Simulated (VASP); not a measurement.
# MnNiO3 in VASP: single point with PBE+U

Aim: the single point of MnNiO3 with PBE+U.

Everything below comes from runs of VASP 6.6.1. Logs are shortened: lines on timing, memory, paths and dates and some standing lists are left out, and cuts for length are marked.

## (1) The cell of the first run

The typed cell holds 10 atoms: a = 4.916 Å, b = 4.916 Å, c = 4.149 Å, α = 90.00°, β = 90.00°, γ = 120.00°.

## (2) Single point, PBE+U, collinear spin, antiferromagnetic start

Input file INCAR:

```
SYSTEM = MnNiO3
PREC     = Accurate       ! precision mode
ENCUT    = 520            ! plane-wave cutoff, eV
EDIFF    = 1E-6           ! SCF threshold, eV
ISMEAR   = 1              ! smearing method
SIGMA    = 0.0886         ! smearing width, eV
LREAL    = .False.        ! projectors in reciprocal space
LASPH    = .True.         ! aspherical terms in the spheres
NELM     = 150            ! most SCF steps
ALGO     = Normal         ! electronic algorithm
ISIF     = 2              ! what is computed and relaxed
LWAVE    = .False.        ! write WAVECAR
LCHARG   = .False.        ! write CHGCAR
ISPIN    = 2              ! spin polarisation
MAGMOM   = 4.5 -4.5 0 0 0 0 0 0 2 -2 ! initial moments
LORBIT   = 11             ! projections on sites
LMAXMIX  = 4              ! l up to which the mixer works
LDAU     = .True.         ! DFT+U
LDAUTYPE = 1            
LDAUL    = -1 -1 2        ! shell
LDAUU    = 0 0 5.99       ! U, eV
LDAUJ    = 0 0 0.64     
LDAUPRINT= 1            
GGA      = PE             ! functional
NBANDS   = 56             ! bands
```

Input file KPOINTS:

```
Automatic mesh
0
Gamma
  4 4 4
  0 0 0
```

Input file POSCAR:

```
MnNiO3
1.0
    4.9158692600      0.0000000000      0.0000000000
   -2.4579341300      4.2572691400      0.0000000000
    0.0000000000      0.0000000000      4.1492213600
Mn O Ni
2 6 2
Direct
    0.3333000000      0.6667000000      0.7500000000
    0.6666000000      0.3333000000      0.2500000000
    0.1580000000      0.3160000000      0.2500000000
    0.8420000000      0.1580000000      0.7500000000
    0.6840000000      0.8420000000      0.2500000000
    0.8420000000      0.6840000000      0.7500000000
    0.1580000000      0.8420000000      0.2500000000
    0.3160000000      0.1580000000      0.7500000000
    0.0000000000      0.0000000000      0.0000000000
    0.0000000000      0.0000000000      0.5000000000
```

Potentials or basis: VASP PAW PBE potentials, release 64 (Mn_pv, O, Ni).

On the command line:

```sh
cat potpaw_PBE.64/Mn_pv/POTCAR potpaw_PBE.64/O/POTCAR potpaw_PBE.64/Ni/POTCAR > POTCAR
mpirun -np 1 vasp_std > vasp.out
```

OUTCAR:

```text
SYSTEM = MnNiO3
   PREC = Accurate
   ENCUT = 520
   EDIFF = 1E-6
   ISMEAR = 1
   LREAL = .False.
   LASPH = .True.
   NELM = 150
   ISIF = 2
   ISPIN = 2
   LORBIT = 11
   GGA = PE

 ion  position               nearest neighbor table
   1  0.333  0.667  0.750-   6 2.46   8 2.46   4 2.46   4 2.46   6 2.46   8 2.46   7 2.56   7 2.56
                             5 2.56   5 2.56   3 2.56   3 2.56  10 3.02   9 3.02   9 3.02  10 3.02
   2  0.667  0.333  0.250-   3 2.46   7 2.46   5 2.46   5 2.46   3 2.46   7 2.46   8 2.56   8 2.56
                             4 2.56   4 2.56   6 2.56   6 2.56   9 3.02  10 3.02  10 3.02   9 3.02
   3  0.158  0.316  0.250-   9 1.70  10 1.70   2 2.46   2 2.46   1 2.56   1 2.56
   4  0.842  0.158  0.750-   9 1.70  10 1.70   1 2.46   1 2.46   2 2.56   2 2.56
   5  0.684  0.842  0.250-   9 1.70  10 1.70   2 2.46   2 2.46   1 2.56   1 2.56
   6  0.842  0.684  0.750-   9 1.70  10 1.70   1 2.46   1 2.46   2 2.56   2 2.56
   7  0.158  0.842  0.250-   9 1.70  10 1.70   2 2.46   2 2.46   1 2.56   1 2.56
   8  0.316  0.158  0.750-   9 1.70  10 1.70   1 2.46   1 2.46   2 2.56   2 2.56
   9  0.000  0.000  0.000-   4 1.70   7 1.70   5 1.70   8 1.70   3 1.70   6 1.70  10 2.07  10 2.07
                             1 3.02   2 3.02   2 3.02   1 3.02   1 3.02   2 3.02
  10  0.000  0.000  0.500-   4 1.70   7 1.70   5 1.70   8 1.70   3 1.70   6 1.70   9 2.07   9 2.07
                             1 3.02   2 3.02   2 3.02   1 3.02   1 3.02   2 3.02

  LATTYP: Found a hexagonal cell.
 ALAT       =     4.9158692600
 C/A-ratio  =     0.8440463203

  Lattice vectors:

 A1 = (   4.9158692600,   0.0000000000,   0.0000000000)
 A2 = (  -2.4579341300,   4.2572691400,   0.0000000000)
 A3 = (   0.0000000000,   0.0000000000,   4.1492213600)

Analysis of symmetry for initial positions (statically):
=====================================================================
 Subroutine PRICEL returns:
 Original cell was already a primitive cell.

 Routine SETGRP: Setting up the symmetry group for a
 hexagonal supercell.

 Subroutine GETGRP returns: Found  4 space group operations
 (whereof  2 operations were pure point group operations)
 out of a pool of 24 trial point group operations.

The static configuration has the point symmetry C_2 .
 The point group associated with its full space group is C_2v.

Analysis of symmetry for dynamics (positions and initial velocities):
=====================================================================
 Subroutine PRICEL returns:
 Original cell was already a primitive cell.

 Routine SETGRP: Setting up the symmetry group for a
 hexagonal supercell.

 Subroutine GETGRP returns: Found  4 space group operations
 (whereof  2 operations were pure point group operations)
 out of a pool of 24 trial point group operations.

The dynamic configuration has the point symmetry C_2 .
[... 261 lines left out ...]
  band No.  band energies     occupation
      1     -42.9020      1.00000
      2     -42.7627      1.00000
      3     -42.7626      1.00000
      4     -38.0285      1.00000
      5     -37.8908      1.00000
      6     -37.8908      1.00000
[... 1333 lines left out ...]
     52      14.7869      0.00000
     53      16.6423      0.00000
 Fermi energy:         7.1840353374

 spin component 2

 k-point     1 :       0.0000    0.0000    0.0000
  band No.  band energies     occupation
      1     -42.9020      1.00000
      2     -42.7627      1.00000
      3     -42.7626      1.00000
      4     -38.0285      1.00000
      5     -37.8909      1.00000
      6     -37.8908      1.00000
[... 1333 lines left out ...]
     52      14.7869      0.00000
     53      16.6423      0.00000
 [bands above 53 left out]

------------------------ aborting loop because EDIFF is reached ----------------------------------------

  FORCE on cell =-STRESS in cart. coord.  units (eV):
  Direction    XX          YY          ZZ          XY          YZ          ZX
  --------------------------------------------------------------------------------------
  -------------------------------------------------------------------------------------
  Total       21.5834077     21.5822616     40.0509619      0.0000025      0.0000000      0.0000022
  in kB      398.2287041    398.2075590    738.9677705      0.0000468      0.0000000      0.0000410
  external PRESSURE =     511.8013445 kB  Pullay stress =       0.0000000 kB

 VOLUME and BASIS-vectors are now :
 -----------------------------------------------------------------------------
  energy-cutoff  :      520.00
  volume of cell :       86.84
      direct lattice vectors                 reciprocal lattice vectors
     4.915869260  0.000000000  0.000000000     0.203422823  0.117446157  0.000000000
    -2.457934130  4.257269140  0.000000000     0.000000000  0.234892361  0.000000000
     0.000000000  0.000000000  4.149221360     0.000000000  0.000000000  0.241009075

 POSITION                                       TOTAL-FORCE (eV/Angst)
 -----------------------------------------------------------------------------------
     -0.00025      2.83832      3.11192         0.000020     -0.000253      0.000008
      2.45769      1.41895      1.03731         0.000020      0.000253      0.000008
      0.00000      1.34530      1.03731         0.000360      4.483465     -0.000002
      3.75081      0.67265      3.11192        -3.882684      2.241640     -0.000001
      1.29287      3.58462      1.03731        -3.882685     -2.241640     -0.000001
      2.45793      2.91197      3.11192         0.000359     -4.483465     -0.000002
     -1.29287      3.58462      1.03731         3.883396     -2.241635     -0.000001
      1.16506      0.67265      3.11192         3.883396      2.241635     -0.000001
      0.00000      0.00000      0.00000        -0.001092      0.000000     -0.000005
      0.00000      0.00000      2.07461        -0.001092     -0.000000     -0.000005
 -----------------------------------------------------------------------------------
    total drift:                                0.000002      0.000000     -0.000156

  FREE ENERGIE OF THE ION-ELECTRON SYSTEM (eV)
  ---------------------------------------------------
  free  energy   TOTEN  =       -55.9229456663 eV

  energy  without entropy=      -55.9240136343  energy(sigma->0) =      -55.92330166

 total charge

# of ion       s       p       d       tot
------------------------------------------
    1        0.142   6.097   4.891  11.129
    2        0.142   6.097   4.891  11.129
    3        1.592   3.481   0.000   5.073
    4        1.592   3.481   0.000   5.073
    5        1.592   3.481   0.000   5.073
    6        1.592   3.481   0.000   5.073
    7        1.592   3.481   0.000   5.073
    8        1.592   3.481   0.000   5.073
    9        0.715   1.416   8.999  11.129
   10        0.715   1.416   8.999  11.129
--------------------------------------------------
tot         11.262  35.913  27.778  74.954

 magnetization (x)

# of ion       s       p       d       tot
------------------------------------------
    1        0.028   0.018   4.458   4.504
    2       -0.028  -0.018  -4.458  -4.504
    3       -0.001  -0.049   0.000  -0.049
    4        0.001   0.049   0.000   0.049
    5       -0.001  -0.049   0.000  -0.049
    6        0.001   0.049   0.000   0.049
    7       -0.001  -0.049   0.000  -0.049
    8        0.001   0.049   0.000   0.049
    9       -0.000  -0.000  -0.000  -0.000
   10        0.000   0.000   0.000   0.000
--------------------------------------------------
tot          0.000   0.000   0.000   0.000
```

It took 2.7 min on 1 thread of Intel Xeon 6975P-C (Granite Rapids), shared host; peak memory 0.36 GiB.

What came out:

| Property | Result |
| --- | --- |
| Free energy | -55.9229 eV |
| Pressure | 51.2 GPa |
| Largest force | 4.484 eV/Å |
| Band gap on the k mesh | 1.20 eV (least direct gap 1.27 eV) |
| Net moment | 0.00 μB per cell |
| Site moments | Mn +4.50, -4.50; O -0.05, +0.05 (each value once); Ni -0.00, +0.00 μB |
| Valence electrons inside the program's atomic spheres | Mn 11.13; O 5.07; Ni 11.13 |

Forces on the atoms (eV/Å):
```
Mn   0.000  0.000  0.000
Mn   0.000  0.000  0.000
O    0.000  4.483  0.000
O   -3.883  2.242  0.000
O   -3.883 -2.242  0.000
O    0.000 -4.483  0.000
O    3.883 -2.242  0.000
O    3.883  2.242  0.000
Ni  -0.001  0.000  0.000
Ni  -0.001  0.000  0.000
```

Stress tensor (GPa, compression positive):
```
39.82  0.00  0.00
 0.00 39.82  0.00
 0.00  0.00 73.90
```

Eigenvalues of the final occupation matrices:
```
     site  spin  trace               eigenvalues
 site 9 d     1   4.54  0.71 0.71 1.03 1.03 1.07
 site 9 d     2   4.54  0.71 0.71 1.03 1.03 1.07
site 10 d     1   4.54  0.71 0.71 1.03 1.03 1.07
site 10 d     2   4.54  0.71 0.71 1.03 1.03 1.07
```

Caveat: the stress differs along the axes, from 40 to 74 GPa; forces of over 1 eV/Å act on the atoms, so gaps and moduli don't describe the material at rest. A k mesh can miss the band edges.
